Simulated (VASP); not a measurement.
Level of theory: PBE GGA, VASP's PBE PAW potentials (set 64) (plane waves; VASP).

A VASP calculation is set up with these files.

### KPOINTS
```
Automatic mesh
0
Gamma
4 10 1
0 0 0
```

File POSCAR:
```
Pd(211) slab
1
    6.8296890984     0.0000000000     0.0000000000
    0.0000000000     2.7882083665     0.0000000000
    0.0000000000     0.0000000000    24.8634813797
Pd
12
Direct
  0.6711859613   0.2500000000   0.3267158393
  0.0002792624   0.7500000000   0.3547089575
  0.3310579547   0.2500000000   0.3827395336
  0.6632873093   0.7500000000   0.4210018145
  0.0034645296   0.2500000000   0.4516042966
  0.3332133774   0.7500000000   0.4830146447
  0.6667866226   0.2500000000   0.5169853553
  0.9965354704   0.7500000000   0.5483957034
  0.3367126907   0.2500000000   0.5789981855
  0.6689420453   0.7500000000   0.6172604664
  0.9997207376   0.2500000000   0.6452910425
  0.3288140387   0.7500000000   0.6732841607
```

INCAR:
```
SYSTEM = Pd(211) slab
PREC = Normal
ENCUT = 400
EDIFF = 1E-6
NELM = 100
ALGO = Normal
LREAL = .FALSE.
LASPH = .TRUE.
ISMEAR = 1
SIGMA = 0.1
GGA = PE
LMAXMIX = 4
LWAVE = .FALSE.
LCHARG = .FALSE.
NELMIN = 4
LDIPOL = .TRUE.
IDIPOL = 3
DIPOL = 0.5 0.5 0.5
LVHAR = .TRUE.
LORBIT = 11
```

POTCAR, in this order: Pd (PBE.64 set). Program: vasp_std. Read from the step before: WAVECAR.

Output

File OSZICAR:
```
       N       E                     dE             d eps       ncg     rms          rms(c)
DAV:   1    -0.590084122246E+02   -0.59008E+02   -0.33080E-04  2920   0.113E-01    0.108E-01
DAV:   2    -0.590118157744E+02   -0.34035E-02   -0.13704E-02  3048   0.673E-01    0.679E-01
DAV:   3    -0.590083336751E+02    0.34821E-02   -0.10333E-02  3072   0.586E-01    0.977E-02
DAV:   4    -0.590083024121E+02    0.31263E-04   -0.32772E-04  2672   0.130E-01    0.112E-02
DAV:   5    -0.590083082036E+02   -0.57915E-05   -0.21112E-05  2864   0.215E-02    0.710E-03
DAV:   6    -0.590083083487E+02   -0.14508E-06   -0.26253E-06  1616   0.946E-03
   1 F= -.59008308E+02 E0= -.59007193E+02  d E =-.334626E-02
```

OUTCAR:
```
------------------------ aborting loop because EDIFF is reached ----------------------------------------
  FORCE on cell =-STRESS in cart. coord.  units (eV):
  Direction    XX          YY          ZZ          XY          YZ          ZX
  --------------------------------------------------------------------------------------
  Total       -5.1091778     -6.5951792     -1.1400239      0.0000000      0.0000000     -0.3416621
  in kB      -17.2891444    -22.3176821     -3.8577711      0.0000000      0.0000000     -1.1561637
  external PRESSURE =     -14.4881992 kB  Pullay stress =       0.0000000 kB
  volume of cell :      473.47
      direct lattice vectors                 reciprocal lattice vectors
     6.829689098  0.000000000  0.000000000     0.146419549  0.000000000  0.000000000
     0.000000000  2.788208367  0.000000000     0.000000000  0.358653253  0.000000000
     0.000000000  0.000000000 24.863481380     0.000000000  0.000000000  0.040219629
 POSITION                                       TOTAL-FORCE (eV/Angst)
 -----------------------------------------------------------------------------------
      4.58399      0.69705      8.12329        -0.001673     -0.000000      0.024360
      0.00191      2.09116      8.81930         0.028007     -0.000000      0.038191
      2.26102      0.69705      9.51624         0.023109      0.000000      0.006820
      4.53005      2.09116     10.46757         0.040992      0.000000      0.008808
      0.02366      0.69705     11.22846        -0.061081     -0.000000     -0.008911
      2.27574      2.09116     12.00943         0.014744      0.000000     -0.010487
      4.55395      0.69705     12.85406        -0.014744      0.000000      0.010487
      6.80603      2.09116     13.63503         0.061081      0.000000      0.008911
      2.29964      0.69705     14.39591        -0.040992      0.000000     -0.008808
      4.56867      2.09116     15.34724        -0.023109      0.000000     -0.006820
      6.82778      0.69705     16.04418        -0.028007      0.000000     -0.038191
      2.24570      2.09116     16.74019         0.001673      0.000000     -0.024360
 -----------------------------------------------------------------------------------
    total drift:                                0.000000      0.000000      0.000000
  FREE ENERGIE OF THE ION-ELECTRON SYSTEM (eV)
  ---------------------------------------------------
  free  energy   TOTEN  =       -59.0083083487 eV

  energy  without entropy=      -59.0049620920  energy(sigma->0) =      -59.00719293

 total charge

# of ion       s       p       d       tot
------------------------------------------
    1        0.439   0.267   8.537   9.243
    2        0.456   0.339   8.483   9.279
    3        0.459   0.360   8.456   9.275
    4        0.467   0.443   8.451   9.361
    5        0.463   0.431   8.457   9.351
    6        0.467   0.434   8.457   9.357
    7        0.467   0.434   8.457   9.357
    8        0.463   0.431   8.457   9.351
    9        0.467   0.443   8.451   9.361
   10        0.459   0.360   8.456   9.275
   11        0.456   0.339   8.483   9.279
   12        0.439   0.267   8.537   9.243
--------------------------------------------------
tot          5.500   4.550 101.680 111.730
```
(Selected blocks of OUTCAR.)

The run did not end as a converged relaxation.

The cell is a thin slab with vacuum, built from Pd (fcc): (211) face.
